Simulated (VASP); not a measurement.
```
Li2S
1.0
    0.00000     2.85219     2.85219
    2.85219     0.00000     2.85219
    2.85219     2.85219     0.00000
Li S
2 1
Direct
  0.25000   0.25000   0.25000
  0.75000   0.75000   0.75000
  0.00000   0.00000   0.00000
```

These are PBE GGA, VASP's PBE PAW potentials (set 64) (plane waves; VASP 6.6.1) values and carry that method's errors. Run with 600 eV cut-off, 8×8×8 Γ-centred mesh, Gaussian smearing of 0.050 eV, potentials Li_sv S.

Energy and stress use the plane-wave basis of the starting cell.

### Question
The ions, cell shape and volume at an external pressure of 15.0 GPa are relaxed. Give the cell that the relaxation ends in.

### Answer

```
Li2S
1.0
    0.00000     2.63785     2.63785
    2.63785     0.00000     2.63785
    2.63785     2.63785     0.00000
Li S
2 1
Direct
  0.25000   0.25000   0.25000
  0.75000   0.75000   0.75000
  0.00000   0.00000   0.00000
```
Space group Fm-3m (225), at a tolerance of 0.03 Å.

### Question
How do energy and volume change from the first to the last step?

### Answer
The energy (σ→0) changes by +122.5 meV/atom and the volume by -20.9 %, in 3 ionic steps.

The compound is Li2S in the antifluorite structure. This run relaxes it under an external pressure of 15 GPa. Symmetry was kept, so distortions that lower it aren't found.
